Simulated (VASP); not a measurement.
A convergence study with VASP on Sr (fcc): a few settings are varied, all else stays as given below, so the limit is that of these other settings. The cell's lengths are 1 % over those of the tabulated start, so it is off equilibrium.

```xyz
1
Lattice="0.0000 3.0704 3.0704 3.0704 0.0000 3.0704 3.0704 3.0704 0.0000" Properties=species:S:1:pos:R:3 pbc="T T T"
Sr     0.0000     0.0000     0.0000
```

Method: PBE GGA, VASP's PBE PAW potentials (set 64) (plane waves; VASP). The last row used: LREAL = Auto, 600 eV cut-off, 9×9×9 Γ-centred mesh, first-order Methfessel-Paxton smearing of 0.10 eV, potentials Sr_sv.

```json
[
 {"setting": "ENCUT = 300, LREAL = .FALSE., PREC = Normal", "E (eV/atom)": "-1.6287", "pressure (GPa)": "-0.70", "plane waves": "701"},
 {"setting": "ENCUT = 400, LREAL = .FALSE., PREC = Normal", "E (eV/atom)": "-1.6269", "pressure (GPa)": "-0.64", "plane waves": "1067"},
 {"setting": "ENCUT = 500, LREAL = .FALSE., PREC = Normal", "E (eV/atom)": "-1.6278", "pressure (GPa)": "-0.63", "plane waves": "1484"},
 {"setting": "ENCUT = 600, LREAL = .FALSE., PREC = Normal", "E (eV/atom)": "-1.6278", "pressure (GPa)": "-0.62", "plane waves": "1948"},
 {"setting": "ENCUT = 500, LREAL = .FALSE., PREC = Accurate", "E (eV/atom)": "-1.6278", "pressure (GPa)": "-0.63", "plane waves": "1484"},
 {"setting": "ENCUT = 600, LREAL = .FALSE., PREC = Accurate", "E (eV/atom)": "-1.6278", "pressure (GPa)": "-0.62", "plane waves": "1948"},
 {"setting": "ENCUT = 300, LREAL = Auto, PREC = Normal", "E (eV/atom)": "-1.6287", "pressure (GPa)": "-0.70", "plane waves": "701"},
 {"setting": "ENCUT = 400, LREAL = Auto, PREC = Normal", "E (eV/atom)": "-1.6271", "pressure (GPa)": "-0.65", "plane waves": "1067"},
 {"setting": "ENCUT = 500, LREAL = Auto, PREC = Normal", "E (eV/atom)": "-1.6278", "pressure (GPa)": "-0.63", "plane waves": "1484"},
 {"setting": "ENCUT = 600, LREAL = Auto, PREC = Normal", "E (eV/atom)": "-1.6278", "pressure (GPa)": "-0.62", "plane waves": "1948"},
 {"setting": "ENCUT = 300, LREAL = Auto, PREC = Accurate", "E (eV/atom)": "?", "pressure (GPa)": "-0.70", "plane waves": "701"},
 {"setting": "ENCUT = 400, LREAL = Auto, PREC = Accurate", "E (eV/atom)": "?", "pressure (GPa)": "-0.64", "plane waves": "1067"},
 {"setting": "ENCUT = 500, LREAL = Auto, PREC = Accurate", "E (eV/atom)": "-1.6278", "pressure (GPa)": "-0.63", "plane waves": "1484"},
 {"setting": "ENCUT = 600, LREAL = Auto, PREC = Accurate", "E (eV/atom)": "-1.6278", "pressure (GPa)": "-0.62", "plane waves": "1948"}
]
```

What belongs in the gaps?

- ENCUT = 300, LREAL = Auto, PREC = Accurate, E (eV/atom): -1.6285
- ENCUT = 400, LREAL = Auto, PREC = Accurate, E (eV/atom): -1.6270

Left out are rungs that failed or repeat a setting and relaxations that didn't move; long series are thinned to 24 rows.

The compound is Sr in the fcc structure. The cell was not relaxed at this level.
